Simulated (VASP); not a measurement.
All values below come from PBE GGA with D3 dispersion (zero damping), VASP's PBE PAW potentials (set 64) (plane waves; VASP 6.6.1).

Input for VASP

**INCAR**
```
# general
SYSTEM  = NbC
PREC    = Accurate
ENCUT   = 520
LREAL   = .FALSE.
LASPH   = .TRUE.

# electronic loop
EDIFF   = 1E-7
NELM    = 100
ALGO    = Normal
LMAXMIX = 4

# smearing
ISMEAR  = -5

# functional
GGA     = PE
IVDW    = 11

# ions
ISIF    = 2

# output
LWAVE   = .FALSE.
LCHARG  = .TRUE.
LORBIT  = 11
NEDOS   = 601
```

**KPOINTS**
```
Automatic mesh
0
Gamma
16 16 16
0 0 0
```

File POSCAR:
```
NbC
1
    0.0000000000     2.2287220333     2.2287220333
    2.2287220333     0.0000000000     2.2287220333
    2.2287220333     2.2287220333     0.0000000000
Nb C
1 1
Direct
  0.0000000000   0.0000000000   0.0000000000
  0.5000000000   0.5000000000   0.5000000000
```

POTCAR, in this order: Nb_sv C (PBE.64 set). Program: vasp_std.

Output of the run:

OUTCAR:
```
 ion  position               nearest neighbor table
   1  0.000  0.000  0.000-   2 2.23   2 2.23   2 2.23   2 2.23   2 2.23   2 2.23
   2  0.500  0.500  0.500-   1 2.23   1 2.23   1 2.23   1 2.23   1 2.23   1 2.23
  LATTYP: Found a face centered cubic cell.
 ALAT       =     4.4574440666
 Subroutine PRICEL returns:
 Original cell was already a primitive cell.
 Subroutine GETGRP returns: Found 48 space group operations
The static configuration has the point symmetry O_h .
The dynamic configuration has the point symmetry O_h .
 Subroutine INISYM returns: Found 48 space group operations
 Subroutine IBZKPT returns following result:
 Found    145 irreducible k-points:

 Following reciprocal coordinates:
            Coordinates               Weight
  0.000000  0.000000  0.000000      1.000000
  0.062500  0.000000  0.000000      8.000000
  0.125000  0.000000  0.000000      8.000000
  0.187500  0.000000  0.000000      8.000000
  0.250000  0.000000  0.000000      8.000000
  0.312500  0.000000  0.000000      8.000000
  0.375000  0.000000  0.000000      8.000000
  0.437500  0.000000  0.000000      8.000000
  0.500000  0.000000  0.000000      4.000000
  0.062500  0.062500  0.000000      6.000000
  0.125000  0.062500  0.000000     24.000000
  0.187500  0.062500  0.000000     24.000000
  0.250000  0.062500  0.000000     24.000000
  0.312500  0.062500  0.000000     24.000000
  0.375000  0.062500  0.000000     24.000000
  0.437500  0.062500  0.000000     24.000000
  0.500000  0.062500  0.000000     24.000000
 -0.437500  0.062500  0.000000     24.000000
 -0.375000  0.062500  0.000000     24.000000
 -0.312500  0.062500  0.000000     24.000000
 -0.250000  0.062500  0.000000     24.000000
 -0.187500  0.062500  0.000000     24.000000
 -0.125000  0.062500  0.000000     24.000000
 -0.062500  0.062500  0.000000     12.000000
...
```

File OSZICAR:
```
       N       E                     dE             d eps       ncg     rms          rms(c)
DAV:   1     0.148567926532E+03    0.14857E+03   -0.92414E+03  3488   0.142E+03
DAV:   2    -0.147686529721E+02   -0.16334E+03   -0.15657E+03  3936   0.492E+02
DAV:   3    -0.237053206402E+02   -0.89367E+01   -0.86281E+01  5004   0.942E+01
DAV:   4    -0.242790913149E+02   -0.57377E+00   -0.56997E+00  5328   0.240E+01
DAV:   5    -0.243047013653E+02   -0.25610E-01   -0.25627E-01  5384   0.393E+00    0.132E+01
DAV:   6    -0.206588411548E+02    0.36459E+01   -0.19099E+01  5368   0.386E+01    0.392E+00
DAV:   7    -0.205413397754E+02    0.11750E+00   -0.73380E-01  4952   0.916E+00    0.235E+00
DAV:   8    -0.205396462842E+02    0.16935E-02   -0.10992E-01  4928   0.372E+00    0.646E-01
DAV:   9    -0.205375729039E+02    0.20734E-02   -0.19213E-02  4760   0.115E+00    0.306E-01
DAV:  10    -0.205379125681E+02   -0.33966E-03   -0.13765E-03  5376   0.462E-01    0.101E-01
DAV:  11    -0.205378180219E+02    0.94546E-04   -0.42753E-04  4380   0.154E-01    0.228E-02
DAV:  12    -0.205378220725E+02   -0.40505E-05   -0.30787E-05  5200   0.827E-02    0.818E-03
DAV:  13    -0.205378204265E+02    0.16460E-05   -0.10162E-06  5404   0.103E-02    0.554E-03
DAV:  14    -0.205378207764E+02   -0.34989E-06   -0.54461E-07  4308   0.134E-02    0.390E-03
DAV:  15    -0.205378205276E+02    0.24883E-06   -0.31473E-08  2376   0.347E-03    0.897E-04
DAV:  16    -0.205378205083E+02    0.19213E-07   -0.69278E-09  2176   0.134E-03
   1 F= -.21186300E+02 E0= -.21186300E+02  d E =0.000000E+00
```

OUTCAR:
```
------------------------ aborting loop because EDIFF is reached ----------------------------------------
 Edisp (eV)   -0.64848
  FORCE on cell =-STRESS in cart. coord.  units (eV):
  Direction    XX          YY          ZZ          XY          YZ          ZX
  --------------------------------------------------------------------------------------
  Total       0.00346     0.00346     0.00346     0.00000     0.00000     0.00000
  in kB       0.25063     0.25063     0.25063     0.00000     0.00000     0.00000
  external pressure =        0.25 kB  Pullay stress =        0.00 kB
  volume of cell :       22.14
      direct lattice vectors                 reciprocal lattice vectors
     0.000000000  2.228722033  2.228722033    -0.224343813  0.224343813  0.224343813
     2.228722033  0.000000000  2.228722033     0.224343813 -0.224343813  0.224343813
     2.228722033  2.228722033  0.000000000     0.224343813  0.224343813 -0.224343813
  FREE ENERGIE OF THE ION-ELECTRON SYSTEM (eV)
  ---------------------------------------------------
  free  energy   TOTEN  =       -21.1862996617 eV

  energy  without entropy=      -21.1862996617  energy(sigma->0) =      -21.18629966

 total charge

# of ion       s       p       d       tot
------------------------------------------
    1        2.168   6.086   2.401  10.655
    2        0.882   1.542   0.000   2.424
--------------------------------------------------
tot          3.050   7.628   2.401  13.079
```
(Selected blocks of OUTCAR.)

For a metal the tetrahedron method with Blöchl corrections gives inexact stress and forces.

The compound is NbC in the rock salt structure. It was relaxed first. The electron count is odd and the run is not spin-polarised, which forces a metal.
